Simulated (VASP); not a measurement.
Here is a VASP 6.6.1 calculation.

The input POSCAR:

```
SnGeTe3
1.0
    3.6175710000      2.0886060000      7.3616600000
   -3.6175710000      2.0886060000      7.3616600000
    0.0000000000     -4.1772110000      7.3616600000
Sn Ge Te
2 2 6
Direct
    0.6663460000      0.6663460000      0.6663460000
    0.3336540000      0.3336540000      0.3336540000
    0.9440790000      0.9440790000      0.9440790000
    0.0559210000      0.0559210000      0.0559210000
    0.5628710000      0.2527260000      0.9084980000
    0.2527260000      0.9084980000      0.5628710000
    0.4371290000      0.7472740000      0.0915020000
    0.7472740000      0.0915020000      0.4371290000
    0.9084980000      0.5628710000      0.2527260000
    0.0915020000      0.4371290000      0.7472740000
```

File INCAR.step1:

```
SYSTEM = SnGeTe3
PREC = Accurate
ENCUT = 520
EDIFF = 1E-8
ISMEAR = 0
SIGMA = 0.1
LREAL = .False.
LASPH = .True.
NELM = 80
ALGO = Normal
ISIF = 3
LWAVE = .False.
LCHARG = .False.
GGA = PE
KPAR = 8
IBRION = 2
NSW = 40
EDIFFG = -0.002
```

Contents of INCAR.step2:

```
SYSTEM = SnGeTe3
PREC = Accurate
ENCUT = 520
EDIFF = 1E-8
ISMEAR = 0
SIGMA = 0.1
LREAL = .False.
LASPH = .True.
NELM = 80
ALGO = Normal
ISIF = 2
LWAVE = .False.
LCHARG = .False.
GGA = PE
KPAR = 8
IBRION = 6
NFREE = 2
POTIM = 0.015
NSW = 1
```

The input KPOINTS:

```
Automatic mesh
0
Gamma
  4 4 4
  0 0 0
```

Potentials or basis: VASP PAW PBE potentials, release 64 (Sn_d, Ge_d, Te).

Run with:

```sh
$ cat potpaw_PBE.64/Sn_d/POTCAR potpaw_PBE.64/Ge_d/POTCAR potpaw_PBE.64/Te/POTCAR > POTCAR
$ cp INCAR.step1 INCAR
$ mpirun -np 8 vasp_std > vasp.out
$ cp CONTCAR POSCAR
$ cp INCAR.step2 INCAR
$ mpirun -np 8 vasp_std > vasp.out
```

(1) What does it give for the highest phonon frequency at Γ, LO-TO splitting left out?

(2) Estimate the relaxed cell.

(3) Predict the relaxed volume.

## Answers

(1) 256 cm⁻¹.

(2) a = 8.380 Å, b = 8.380 Å, c = 8.380 Å, α = 51.26°, β = 51.26°, γ = 51.26°.

(3) 33.05 Å³/atom.

Time and hardware: the PBE phonon run behind this needed 27 min (wall time) on 8 MPI ranks of AMD EPYC 9R45 (Zen 5). The host was shared with other jobs.
